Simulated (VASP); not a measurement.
These are optB86b-vdW, VASP's PBE PAW potentials (set 64) (plane waves; VASP 6.6.1) values and carry that method's errors.

The input files of a VASP run:

INCAR:
```
AGGAC=0.0
ALGO=Normal
EDIFF=1E-7
ENCUT=520
GGA=MK
ISIF=2
ISMEAR=0
LASPH=.TRUE.
LCHARG=.FALSE.
LMAXMIX=4
LREAL=.FALSE.
LUSE_VDW=.TRUE.
LWAVE=.FALSE.
NELM=100
PARAM1=0.1234
PARAM2=1.0
PREC=Accurate
SIGMA=0.05
SYSTEM=Li2Se
```

**KPOINTS**
```
K-points
0
G
 7 7 7
0 0 0
```

**POSCAR**
```
Li2Se
1
    0.0000000000     3.0189961203     3.0189961203
    3.0189961203     0.0000000000     3.0189961203
    3.0189961203     3.0189961203     0.0000000000
Li Se
2 1
Direct
  0.2500000000   0.2500000000   0.2500000000
  0.7500000000   0.7500000000   0.7500000000
  0.0000000000   1.0000000000   1.0000000000
```

POTCAR, in this order: Li_sv Se (PBE.64 set). Program: vasp_std.

Output

OSZICAR:
```
       N       E                     dE             d eps       ncg     rms          rms(c)
DAV:   1     0.411711038601E+02    0.41171E+02   -0.58362E+03   400   0.117E+03
DAV:   2    -0.248436816623E+01   -0.43655E+02   -0.41861E+02   536   0.189E+02
DAV:   3    -0.774119201129E+01   -0.52568E+01   -0.52424E+01   702   0.545E+01
DAV:   4    -0.808310603040E+01   -0.34191E+00   -0.34164E+00   602   0.132E+01
DAV:   5    -0.808798580244E+01   -0.48798E-02   -0.48797E-02   578   0.175E+00    0.271E+00
DAV:   6    -0.788333978386E+01    0.20465E+00   -0.38535E-01   428   0.278E+00    0.164E+00
DAV:   7    -0.787123322368E+01    0.12107E-01   -0.17601E-01   544   0.205E+00    0.729E-01
DAV:   8    -0.787947333022E+01   -0.82401E-02   -0.22901E-02   494   0.112E+00    0.211E-01
DAV:   9    -0.787943085481E+01    0.42475E-04   -0.16183E-03   566   0.240E-01    0.110E-01
DAV:  10    -0.787976873387E+01   -0.33788E-03   -0.59227E-04   422   0.171E-01    0.462E-02
DAV:  11    -0.787977378866E+01   -0.50548E-05   -0.22347E-05   552   0.431E-02    0.212E-02
DAV:  12    -0.787978043983E+01   -0.66512E-05   -0.19480E-05   430   0.306E-02    0.824E-03
DAV:  13    -0.787977958747E+01    0.85236E-06   -0.18341E-06   518   0.120E-02    0.270E-03
DAV:  14    -0.787977925960E+01    0.32787E-06   -0.13273E-07   446   0.389E-03    0.389E-04
DAV:  15    -0.787977929479E+01   -0.35184E-07   -0.30861E-08   238   0.162E-03
   1 F= -.78797793E+01 E0= -.78797793E+01  d E =-.566346E-12
```

File OUTCAR:
```
------------------------ aborting loop because EDIFF is reached ----------------------------------------
  FORCE on cell =-STRESS in cart. coord.  units (eV):
  Direction    XX          YY          ZZ          XY          YZ          ZX
  --------------------------------------------------------------------------------------
  Total       -0.3015902     -0.3015902     -0.3015902     -0.0000000     -0.0000000      0.0000000
  in kB       -8.7803158     -8.7803158     -8.7803158     -0.0000000     -0.0000000      0.0000000
  external PRESSURE =      -8.7803158 kB  Pullay stress =       0.0000000 kB
  volume of cell :       55.03
      direct lattice vectors                 reciprocal lattice vectors
     0.000000000  3.018996120  3.018996120    -0.165617967  0.165617967  0.165617967
     3.018996120  0.000000000  3.018996120     0.165617967 -0.165617967  0.165617967
     3.018996120  3.018996120  0.000000000     0.165617967  0.165617967 -0.165617967
 POSITION                                       TOTAL-FORCE (eV/Angst)
 -----------------------------------------------------------------------------------
      1.50950      1.50950      1.50950        -0.000000      0.000000     -0.000000
      4.52849      4.52849      4.52849         0.000000     -0.000000      0.000000
      0.00000      0.00000      0.00000        -0.000000      0.000000      0.000000
 -----------------------------------------------------------------------------------
    total drift:                                0.000000     -0.000000      0.000000
  FREE ENERGIE OF THE ION-ELECTRON SYSTEM (eV)
  ---------------------------------------------------
  free  energy   TOTEN  =        -7.8797792948 eV

  energy  without entropy=       -7.8797792948  energy(sigma->0) =       -7.87977929
```
(Selected blocks of OUTCAR.)

The compound is Li2Se in the antifluorite structure. This cell is one point of a volume scan, at 1.03 of the reference volume.
